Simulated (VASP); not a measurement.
A convergence study with VASP on Sn (diamond): one setting is varied, all else stays as given below, so the limit is that of these other settings. Each run relaxes cell and ions from the cell shown.

```
CELL_PARAMETERS angstrom
      0.00000     3.24450     3.24450
      3.24450     0.00000     3.24450
      3.24450     3.24450     0.00000
ATOMIC_POSITIONS crystal
  Sn 0.00000 0.00000 0.00000
  Sn 0.25000 0.25000 0.25000
```

All values below come from PBEsol GGA, VASP's PBE PAW potentials (set 64) (plane waves; VASP). The tightest run used: 550 eV cut-off, 11×11×11 Γ-centred mesh, Gaussian smearing of 0.050 eV, potentials Sn_d.

Task: The settings run are 2×2×2 mesh; 3×3×3 mesh; 4×4×4 mesh; 5×5×5 mesh; 7×7×7 mesh; 8×8×8 mesh; 9×9×9 mesh; 10×10×10 mesh; 11×11×11 mesh. From which on does the relaxed volume stay within 0.05 Å³/atom of the tightest run?

Result: From 7×7×7 mesh on: it is off by 0.002 there and by no more than 0.05 in any finer run, while 5×5×5 mesh is off by 0.169.
```tsv
setting	relaxed volume (Å³/atom)	E (eV/atom)	irreducible k-points	difference judged (Å³/atom)
2×2×2 mesh	42.682	-3.3468	3	7.769
3×3×3 mesh	36.648	-3.9497	4	1.735
4×4×4 mesh	35.439	-4.1368	8	0.526
5×5×5 mesh	35.082	-4.1928	10	0.169
7×7×7 mesh	34.910	-4.2237	20	0.002
8×8×8 mesh	34.894	-4.2280	29	0.018
9×9×9 mesh	34.901	-4.2300	35	0.012
10×10×10 mesh	34.907	-4.2311	47	0.005
11×11×11 mesh	34.912	-4.2319	56	0.000
```

Left out are rungs that failed or repeat a setting and relaxations that didn't move; long series are thinned to 24 rows.

The compound is Sn in the diamond structure, grey tin, stable below 13 °C.
